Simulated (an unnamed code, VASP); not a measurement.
**Cross-check of Ta2NF2 (Ta2NF2 MXene monolayer) between VASP and the unnamed code**

Aim: how closely do two programs agree when they are given the same cell, functional and k mesh? The cell is taken from a series of runs on this material, whose earlier steps may have relaxed, scaled, displaced or heated it; both programs get it as it stands.

Method: plane waves, with VASP 6.6.1 beside it; PBE with D3(BJ), in the unnamed code.

## (1) The structure

The cell holds 5 atoms: 2 F, 2 Ta and 1 N. Cell: a = 3.281 Å, b = 3.281 Å, c = 22.662 Å, α = 90.0°, β = 90.0°, γ = 120.0°. Vacuum lies along c.

## (2) the unnamed code: single point, PBE with D3(BJ)

The unnamed code runs on its default PAW (the set named soft_2) files.

With cell and atoms fixed, the geometry can't cause a difference; cores, projectors, grids and the points listed under the comparison can.

Contents of input.yaml:

```yaml
crystal:
  lattice:
    - [3.2809467144, 0.0, 0.0]
    - [-1.6404733572, 2.8413832031, 0.0]
    - [0.0, 0.0, 22.6624666691]
  atoms:
    - { symbol: F, position: [0.3333333333, 0.6666666667, 0.3971324098] }
    - { symbol: Ta, position: [0.6666666667, 0.3333333333, 0.4561209389] }
    - { symbol: "N", position: [0.0, 0.0, 0.5] }
    - { symbol: Ta, position: [0.3333333333, 0.6666666667, 0.5438790611] }
    - { symbol: F, position: [0.6666666667, 0.3333333333, 0.6028675902] }
kpoints:
  mp_grid: { grid: [18, 18, 1] }
  band_path:
    path: [[0, 0, 0], [0.5, 0, 0], [0.33333333, 0.33333333, 0], [0, 0, 0]]
    npoints: 16
hamiltonian:
  xc: pbe
  dispersion: d3bj
scf:
  occupations: { method: fermi_dirac, width: 0.02585 }
  convergence: { dr2_threshold: 1.0e-10 }
efield:
  axis: 3
  dipole_correction: true
  ramp_position: 0.97
  ramp_width: 0.06
  amplitude: 0
output:
  dos: { projected: true, e_range: [-6, 5] }
  write_potential: true
  write_density: true
  volumetric_format: npy
  elf: true
```

The run is started by

```bash
$ dft run input.yaml --threads 2 --pin off --max-ram 3072MiB --backend cpu --events-out ev --progress --plain --runs-dir out
```

Numbers of over 12 decimals in the logs are rounded to 6 here.

Output:

```text
Engine: dft, aarch64-unknown-linux-gnu
Pseudopotentials: kind: paw
Pseudopotential: F, paw, valence charge 7, recommended cutoff 420 eV (normal), F.paw
Pseudopotential: Ta, paw, valence charge 13, recommended cutoff 420 eV (normal), Ta.paw
Pseudopotential: N, paw, valence charge 5, recommended cutoff 420 eV (normal), N.paw
Functional definition: PBE
  parameter kappa = 0.804
  parameter beta = 0.066725
  exchange = pbe_x(kappa = kappa, mu = beta*pi^2/3)
  correlation = pbe_c(beta = beta)
Crystal: 5 atoms, lattice volume = 211.269 Å³
Basis set: ecut = 420 eV, 4215 PW (Γ)
Bands: 28, of which v1, the nominal top of the filled ones, is band 23 counted from 1 (22 counted from 0)
Symmetry: 6 space group operations
k-points: 37 of 324 (time reversal used)
Non-local potential: F, projectors of the file, l = 0: 2, l = 1: 2, l = 2: 1
Non-local potential: Ta, projectors of the file, l = 0: 3, l = 1: 2, l = 2: 2, l = 3: 1
Non-local potential: N, projectors of the file, l = 0: 2, l = 1: 2, l = 2: 1
PAW form: soft (Blöchl's): semilocal exchange-correlation on the pseudo side does not see the compensation charge
PAW one-centre angular grid: F, 110 points (default); XC on 64 Gauss nodes
PAW one-centre angular grid: Ta, 590 points (default); XC on 64 Gauss nodes
PAW one-centre angular grid: N, 110 points (default); XC on 64 Gauss nodes
Initial density: superposition of atomic densities (neutral atoms: chi_scale 0, normalization atom), corrected by the library's trained network
Initial wavefunctions: pseudopotential atomic-orbital guess
Functional: x = pbe(κ = 0.804, μ = 0.219515), c = pbe(β = 0.066725)
SCF iter   1: F=—  HF=-21868.269466 eV  |F-HF|=—  |Δ(HF+E_count)|=         —  Δρ=5.57e-3  dr2=6.97e-2  ethr=1.77e-3  p=0.000 e·Å  D=6.09e-14 V/Å  ΔV_dip=-0.00 eV  dr2_dipole=1.92e-9  V_vac-E_F(+/−)=4.17/4.17 eV  ⟨swp⟩=9.1  Hψ=5900  notcnv=0
efield: sawtooth ramp at fractional position 0.9700 (set: `efield.ramp_position`, or a place that a band, a saddle search or an elastic batch's reference lends), width 0.0600; the density the first Hamiltonian is built on has a dipole p = 0.000 e·Å; the dipole correction subtracts the counter field D = 6.09e-14 V/Å, which shifts the + side's vacuum level by -0.00 eV against the − side's; the planar-averaged density in the ramp window peaks in size at 1.2e-5 e/Å³
preconditioner: auto → LDOS  [insulator: Δε(μ)=0.102 eV  Ē_g=9.208 eV  σ=0.026 eV  W_gap=0.74  n_scr=14 (ndim 8)  ℏωp=12.8 eV  f_vac=0.694  D(μ)=0.97/eV (n_scr^D=6)  ε∞_Penn≈2.9  β→1.0]
SCF iter   2: F=—  HF=-21868.261549 eV  |F-HF|=—  |Δ(HF+E_count)|=   7.92e-3  Δρ=2.21e-3  dr2=2.08e-2  ethr=1.55e-4  p=-0.000 e·Å  D=-3.94e-5 V/Å  ΔV_dip=0.00 eV  dr2_dipole=7.75e-12  V_vac-E_F(+/−)=3.41/3.41 eV  ⟨swp⟩=4.8  Hψ=2994  notcnv=0  defer=27
SCF iter   3: F=—  HF=-21868.256741 eV  |F-HF|=—  |Δ(HF+E_count)|=   4.81e-3  Δρ=5.35e-4  dr2=1.21e-3  ethr=4.62e-5  p=-0.000 e·Å  D=-1.17e-5 V/Å  ΔV_dip=0.00 eV  dr2_dipole=5.69e-9  V_vac-E_F(+/−)=3.62/3.62 eV  ⟨swp⟩=3.4  Hψ=1966  notcnv=0  defer=27
SCF iter   4: F=—  HF=-21868.256574 eV  |F-HF|=—  |Δ(HF+E_count)|=   1.67e-4  Δρ=8.78e-5  dr2=1.38e-5  ethr=2.69e-6  p=0.000 e·Å  D=3.72e-6 V/Å  ΔV_dip=-0.00 eV  dr2_dipole=2.83e-9  V_vac-E_F(+/−)=3.60/3.60 eV  ⟨swp⟩=2.8  Hψ=1745  notcnv=0  defer=27
SCF iter   5: F=—  HF=-21868.256590 eV  |F-HF|=—  |Δ(HF+E_count)|=   1.53e-5  Δρ=2.84e-5  dr2=1.37e-6  ethr=3.06e-8  p=-0.000 e·Å  D=-3.69e-6 V/Å  ΔV_dip=0.00 eV  dr2_dipole=3.31e-9  V_vac-E_F(+/−)=3.59/3.59 eV  ⟨swp⟩=3.3  Hψ=2209  notcnv=0  defer=27
SCF iter   6: F=—  HF=-21868.256492 eV  |F-HF|=—  |Δ(HF+E_count)|=   9.80e-5  Δρ=1.97e-5  dr2=5.17e-7  ethr=3.04e-9  p=0.000 e·Å  D=4.09e-6 V/Å  ΔV_dip=-0.00 eV  dr2_dipole=4.51e-9  V_vac-E_F(+/−)=3.59/3.59 eV  ⟨swp⟩=2.6  Hψ=1944  notcnv=0  defer=27
SCF iter   7: F=—  HF=-21868.256492 eV  |F-HF|=—  |Δ(HF+E_count)|=   5.61e-9  Δρ=2.17e-6  dr2=8.22e-9  ethr=1.15e-9  p=-0.000 e·Å  D=-2.34e-7 V/Å  ΔV_dip=0.00 eV  dr2_dipole=6.24e-11  V_vac-E_F(+/−)=3.59/3.59 eV  ⟨swp⟩=2.0  Hψ=1545  notcnv=0  defer=27
SCF iter   8: F=—  HF=-21868.256492 eV  |F-HF|=—  |Δ(HF+E_count)|=   1.31e-8  Δρ=5.99e-7  dr2=1.42e-9  ethr=1.83e-11  p=0.000 e·Å  D=5.44e-7 V/Å  ΔV_dip=-0.00 eV  dr2_dipole=1.26e-10  V_vac-E_F(+/−)=3.59/3.59 eV  ⟨swp⟩=3.6  Hψ=2242  notcnv=0  defer=27
SCF iter   9: F=—  HF=-21868.256492 eV  |F-HF|=—  |Δ(HF+E_count)|=  5.02e-10  Δρ=2.22e-7  dr2=2.10e-10  ethr=3.16e-12  p=-0.000 e·Å  D=-2.74e-7 V/Å  ΔV_dip=0.00 eV  dr2_dipole=2.83e-11  V_vac-E_F(+/−)=3.59/3.59 eV  ⟨swp⟩=2.5  Hψ=1475  notcnv=0  defer=27
SCF iter  10: F=-21868.256492 eV  HF=-21868.256492 eV  |F-HF|=7.28e-12  |Δ(HF+E_count)|=  1.75e-10  Δρ=7.47e-8  dr2=2.32e-11  ethr=1.00e-12  p=0.000 e·Å  D=9.64e-8 V/Å  ΔV_dip=-0.00 eV  dr2_dipole=3.04e-12  V_vac-E_F(+/−)=3.59/3.59 eV  ⟨swp⟩=8.9  Hψ=3037  notcnv=0
SCF 1 converged in 10 iterations: F = -21868.256492 eV  dr2 = 2.32e-11
  greatest PAW one-centre occupation: 0.999 electrons in one spin orbital (limit 2), on the Ta atom at site 1 (counted from 0), in its partial waves of l = 0
NSCF: frozen V_eff on 49 k-points
efield: sawtooth ramp at fractional position 0.9700 (kept from the solve that this one continues, or follows in the run), width 0.0600; the density the first Hamiltonian is built on has a dipole p = 0.000 e·Å; the dipole correction subtracts the counter field D = 9.64e-8 V/Å, which shifts the + side's vacuum level by -0.00 eV against the − side's; the planar-averaged density in the ramp window peaks in size at 2.2e-6 e/Å³
WARN: The output density's exchange-correlation potential varies sharply where the density is thin. Do not read a vacuum level from v_tot or v_xc, or from such a field of the output density. On a cell that repeats whose density bears no net charge and no dipole along the vacuum's axis use v_es (v_loc + v_h of the components); under efield.dipole_correction with no amplitude use v_es + v_field, which holds any externa [...]
SCF converged after 10 iterations
Free energy (F): -21868.256492 eV
Harris-Foulkes:  -21868.256492 eV  (|F-HF|=7.28e-12)
Internal energy: -21868.253690 eV  (E = F + TS)
E sigma→0 (E₀):  -21868.255091 eV
Entropy (-TS):   -0.002802 eV (-0.560 meV/atom)
Fermi energy:    1.980101 eV
Dipole field:    D = -0.000002 V/Å  (p = -0.000003 e·Å, saw-weighted, corrected)
Work function:   Φ+ = 3.5883 eV   Φ− = 3.5883 eV
Levels:          The Fermi level and band energies are counted from a zero that moves with the ramp; work functions are not
--- Per-component energies (eV) ---
  E_band       = -908.870208
  E_kinetic    = 1283.317595
  E_local      = -45365.381135  (includes V_loc(G=0)·N_el)
  E_nonlocal   = 222.987670
  E_hartree    = 22009.584518
  E_xc         = -657.746454
  E_vxc        = -690.619558  (∫ρ·V_xc dr)
  E_paw        = -17322.468601  (= ΣΔE_a)
  E_vpaw       = -378.348479  (= ΣTr[D̂ρ^β])
  E_aug_tail   = 0.004581  (compensation charges beyond the density's cutoff)
  E_efield     = 0.000000  (sawtooth field / dipole correction)
  E_vefield    = 0.000000  (∫n·V_field dr)
  E_ewald      = 17962.466762
  E_disp       = -1.018626  (pairwise vdW)
  E_smearing   = -0.002802  (= −TS)
  E_closure    = -0.000000  (closes the sum)
  Σ components = -21868.256492   (vs F -21868.256492, Δ=0.00e0)
--- Band table (eV; the first three rows and the last of 37) ---
  k-point 0: bands = [... 19 lower, -4.4771, -0.4482, -0.4482, 1.3034, 1.8708, 3.0640, 3.5812, 3.5812, ... 1 higher]
  k-point 1: bands = [... 19 lower, -4.4618, -0.5317, -0.3858, 1.3904, 2.0296, 2.9694, 3.3072, 3.5704, ... 1 higher]
  k-point 2: bands = [... 19 lower, -4.4344, -0.7296, -0.2043, 1.5685, 2.4023, 2.8132, 2.9993, 3.5670, ... 1 higher]
  k-point 36: bands = [... 19 lower, -4.6064, 0.3303, 0.3303, 0.4187, 4.0314, 4.0314, 4.2954, 5.2241, ... 1 higher]
```

It took 22 s on 2 threads of Arm Neoverse V1, shared host; peak memory 0.55 GiB.

The column dr2 measures how far the density is from self-consistency, as an energy; F and HF (Harris–Foulkes) agree once it is small.

## (3) VASP: single point, PBE with D3(BJ)

The same cell, functional, mesh and smearing now go to VASP, with its own data sets.

Lines of VASP's logs that name or quote its potential files are left out.

Contents of INCAR:

```
SYSTEM = Ta2NF2
PREC = Accurate
ENCUT = 520
EDIFF = 1E-06
NELM = 120
ISMEAR = -1
SIGMA = 0.02585
LREAL = .FALSE.
ALGO = Normal
GGA = PE
IVDW = 12
NBANDS = 26
LASPH = .TRUE.
LORBIT = 11
LWAVE = .FALSE.
LCHARG = .FALSE.
ISIF = 2
LDIPOL = .TRUE.
IDIPOL = 3
DIPOL = 0.5 0.5 0.5
LVHAR = .TRUE.
GGA_COMPAT = .FALSE.
NELMDL = -8
KPAR = 2
```

Contents of POSCAR:

```
Ta2NF2
1.0
    3.2809467144      0.0000000000      0.0000000000
   -1.6404733572      2.8413832031      0.0000000000
    0.0000000000      0.0000000000     22.6624666691
F Ta N
2 2 1
Direct
    0.3333333333      0.6666666667      0.3971324098
    0.6666666667      0.3333333333      0.6028675902
    0.6666666667      0.3333333333      0.4561209389
    0.3333333333      0.6666666667      0.5438790611
    0.0000000000      0.0000000000      0.5000000000
```

Contents of KPOINTS:

```
Automatic mesh
0
Gamma
18 18 1
0 0 0
```

The projector-augmented-wave data sets are F, Ta_pv and N (PBE family, release 64).

The run is started by

```bash
$ mpirun -np 2 vasp_std
```

Output:

```text
[banner, memory and clock lines left out]
running    2 mpi-ranks, on    1 nodes
 distrk:  each k-point on    1 cores,    2 groups
 distr:  one band on    1 cores,    1 groups

 POSCAR found type information on POSCAR F TaN
 POSCAR found :  3 types and       5 ions
 LDA part: xc-table for (Slater+PW92), standard interpolation
 POSCAR, INCAR and KPOINTS ok, starting setup
 FFT: planning ... GRIDC
 FFT: planning ... GRID_SOFT
 FFT: planning ... GRID
 WAVECAR not read
 entering main loop
       N       E                     dE             d eps       ncg     rms          rms(c)
DAV:   1     0.382730339854E+03    0.38273E+03   -0.21478E+04  2276   0.131E+03
DAV:   2    -0.114728654182E+02   -0.39420E+03   -0.38844E+03  2396   0.347E+02
DAV:   3    -0.476418435945E+02   -0.36169E+02   -0.35842E+02  2346   0.106E+02
DAV:   4    -0.486072415991E+02   -0.96540E+00   -0.95889E+00  2536   0.173E+01
DAV:   5    -0.486264407435E+02   -0.19199E-01   -0.19165E-01  2512   0.231E+00
DAV:   6    -0.486269893652E+02   -0.54862E-03   -0.54846E-03  2596   0.397E-01
DAV:   7    -0.486270082971E+02   -0.18932E-04   -0.18929E-04  2544   0.693E-02
DAV:   8    -0.486270091529E+02   -0.85585E-06   -0.85589E-06  2412   0.147E-02    0.303E+01
DAV:   9    -0.434006195405E+02    0.52264E+01   -0.31301E+01  2438   0.335E+01    0.134E+01
DAV:  10    -0.432113036121E+02    0.18932E+00   -0.17322E+00  2260   0.867E+00    0.628E+00
DAV:  11    -0.431823368331E+02    0.28967E-01   -0.19266E-01  2430   0.278E+00    0.673E-01
DAV:  12    -0.431737321212E+02    0.86047E-02   -0.45759E-02  2522   0.118E+00    0.287E-01
DAV:  13    -0.431726570512E+02    0.10751E-02   -0.51058E-03  2338   0.512E-01    0.131E-01
DAV:  14    -0.431721559834E+02    0.50107E-03   -0.11962E-03  2494   0.208E-01    0.574E-02
DAV:  15    -0.431719285614E+02    0.22742E-03   -0.50596E-04  2608   0.163E-01    0.253E-02
DAV:  16    -0.431718833067E+02    0.45255E-04   -0.22350E-04  2456   0.841E-02    0.273E-02
DAV:  17    -0.431719732237E+02   -0.89917E-04   -0.15682E-04  2320   0.680E-02    0.947E-03
DAV:  18    -0.431722091882E+02   -0.23596E-03   -0.36309E-05  2378   0.357E-02    0.814E-03
DAV:  19    -0.431723547446E+02   -0.14556E-03   -0.10878E-05  2072   0.187E-02    0.283E-03
DAV:  20    -0.431724212599E+02   -0.66515E-04   -0.30469E-06  1888   0.838E-03    0.190E-03
DAV:  21    -0.431724762571E+02   -0.54997E-04   -0.24062E-06  1692   0.471E-03    0.633E-04
DAV:  22    -0.431724874994E+02   -0.11242E-04   -0.41436E-07  1590   0.191E-03    0.317E-04
DAV:  23    -0.431724906838E+02   -0.31844E-05   -0.13159E-07  1444   0.108E-03    0.143E-04
DAV:  24    -0.431724913459E+02   -0.66209E-06   -0.30017E-08  1308   0.680E-04
   1 F= -.44191002E+02 E0= -.44189632E+02  d E =-.273989E-02
```

Parts of OUTCAR (step 3):

```text
ion  position               nearest neighbor table
   1  0.333  0.667  0.397-   3 2.32   3 2.32   3 2.32
   2  0.667  0.333  0.603-   4 2.32   4 2.32   4 2.32
   3  0.667  0.333  0.456-   5 2.14   5 2.14   5 2.14   1 2.32   1 2.32   1 2.32   4 2.75   4 2.75
                             4 2.75
   4  0.333  0.667  0.544-   5 2.14   5 2.14   5 2.14   2 2.32   2 2.32   2 2.32   3 2.75   3 2.75
                             3 2.75
   5  0.000  0.000  0.500-   3 2.14   4 2.14   4 2.14   3 2.14   3 2.14   4 2.14

  LATTYP: Found a hexagonal cell.
 ALAT       =     3.2809467144
 C/A-ratio  =     6.9072949492

 Subroutine GETGRP returns: Found 12 space group operations
 (whereof 12 operations were pure point group operations)

The static configuration has the point symmetry D_3d.

 Found     37 irreducible k-points:

   k-points           NKPTS =     37   k-points in BZ     NKDIM =     37   number of bands    NBANDS=     26

   dimension x,y,z NGX =    24 NGY =   24 NGZ =  180
   dimension x,y,z NGXF=    48 NGYF=   48 NGZF=  360

   ENCUT  =  520.0 eV  38.22 Ry    6.18 a.u.   6.10  6.10 42.14*2*pi/ulx,y,z

   NELECT =      41.0000    total number of electrons

 k-points in reciprocal lattice and weights: Automatic mesh
   0.00000000  0.00000000  0.00000000       0.003
   0.05555556  0.00000000  0.00000000       0.019
   0.11111111  0.00000000  0.00000000       0.019
   0.16666667  0.00000000  0.00000000       0.019
   0.22222222  0.00000000  0.00000000       0.019
   0.27777778  0.00000000  0.00000000       0.019
   0.33333333  0.00000000  0.00000000       0.019
   0.38888889  0.00000000  0.00000000       0.019
   0.44444444  0.00000000  0.00000000       0.019
[...]
0.33333333  0.27777778  0.00000000       0.037
   0.33333333  0.33333333  0.00000000       0.006

 dipolmoment           0.000000      0.000000     -0.000000 electrons x Angstroem

 average (electrostatic) potential at core
       1 -83.1499       2 -83.1499       3 -44.8943       4 -44.8943       5 -72.1038

 E-fermi :  -0.6375

 k-point     1 :       0.0000    0.0000    0.0000
  band No.  band energies     occupation
    ...
     18      -7.0765      2.00000
     19      -3.0751      2.00000
     20      -3.0751      2.00000
     21      -1.3130      2.00000
     22      -0.7370      1.95831
     23       0.4568      0.00000
     24       0.9559      0.00000
     25       0.9559      0.00000
     26       1.6629      0.00000

 k-point     2 :       0.0556    0.0000    0.0000
  band No.  band energies     occupation
    ...
     17      -7.2409      2.00000
     18      -7.0609      2.00000
     19      -3.1581      2.00000
     20      -3.0126      2.00000
     21      -1.2261      2.00000
     22      -0.5786      0.18611
     23       0.3622      0.00000
     24       0.6874      0.00000
     25       0.9456      0.00000
     26       1.5860      0.00000

 k-point     3 :       0.1111    0.0000    0.0000
  band No.  band energies     occupation
    ...
     17      -7.3101      2.00000
     18      -7.0332      2.00000
     19      -3.3551      2.00000
     20      -2.8306      2.00000
     21      -1.0488      2.00000
     22      -0.2080      0.00000
     23       0.2071      0.00000
     24       0.3825      0.00000
     25       0.9430      0.00000
     26       1.6509      0.00000

 Edisp (eV)   -1.01851

  Total       0.21773     0.21773    -0.00368     0.00000     0.00000     0.00000
  in kB       1.65119     1.65119    -0.02790     0.00000     0.00000     0.00000
  external pressure =        1.09 kB  Pullay stress =        0.00 kB

  energy-cutoff  :      520.00
  volume of cell :      211.27
      direct lattice vectors                 reciprocal lattice vectors
     3.280946714  0.000000000  0.000000000     0.304790076  0.175970633  0.000000000
    -1.640473357  2.841383203  0.000000000     0.000000000  0.351941265  0.000000000
     0.000000000  0.000000000 22.662466669     0.000000000  0.000000000  0.044125823

 POSITION                                       TOTAL-FORCE (eV/Angst)
 -----------------------------------------------------------------------------------
     -0.00000      1.89426      9.00000        -0.000000      0.000000     -0.015738
      1.64047      0.94713     13.66247         0.000000     -0.000000      0.015738
      1.64047      0.94713     10.33683         0.000000     -0.000000     -0.020360
     -0.00000      1.89426     12.32564        -0.000000      0.000000      0.020360
      0.00000      0.00000     11.33123         0.000000      0.000000      0.000000
 -----------------------------------------------------------------------------------
    total drift:                                0.000000     -0.000000     -0.000000

  FREE ENERGIE OF THE ION-ELECTRON SYSTEM (eV)
  ---------------------------------------------------
  free  energy   TOTEN  =       -44.1910017011 eV

  energy  without entropy=      -44.1882618141  energy(sigma->0) =      -44.18963176

 vacuum level on the upper side and lower side of the slab         2.990         2.990

 total charge
# of ion       s       p       d       tot
------------------------------------------
    1        1.739   4.332   0.000   6.071
    2        1.739   4.332   0.000   6.071
    3        0.265   6.159   2.550   8.973
    4        0.265   6.159   2.550   8.973
    5        1.236   2.546   0.000   3.782
--------------------------------------------------
tot          5.243  23.527   5.100  33.870

[... 3 further parts left out ...]
```

This run has no spin polarisation. Its electron count is odd, so without a moment it is a metal by construction.

## (4) Comparison

Known differences besides the potentials themselves: the data sets hold 45 valence electrons in the unnamed code (on its default PAW (the set named soft_2) files) and 41 in VASP; the cutoff is 420 eV in the unnamed code and 520 eV in VASP. Total energies have different zeros and are not compared.

Compared:

| quantity | unnamed code | VASP | difference |
| --- | --- | --- | --- |
| work function, lower of the two faces (eV) | 3.59 | 3.63 | -0.04 |
| work function, higher of the two faces (eV) | 3.59 | 3.63 | -0.04 |

Where the cell holds vacuum, a pressure given here is an average over it and none of the material.

## (5) What came out

```
difference in work function, lower of the two faces (single point, PBE with D3(BJ)) : -0.039 eV
```

What this shows: The difference in work function, lower of the two faces is -0.039 eV (single point, PBE with D3(BJ)). The data sets hold unlike numbers of valence electrons (45 in the unnamed code and 41 in VASP), so part of the differences may come from the potentials. Such differences can come from data sets, numerical settings and the points named under the comparisons, not from the functional's error against experiment.

[Lines on the potential files, build, host, timing and source positions are cut from VASP's logs without a mark.]

[Logs are printed without paths, hosts, clocks, repeated set-up lines and the standing remarks that a program may print on its own settings, such as how far it seeks lower states.]

[Hosts, paths, dates, database ids (printed as entryN), source tags and the programs' standing remarks are cut or masked in the printed files.]

[VASP runs that did not converge can be left out without a line of their own.]
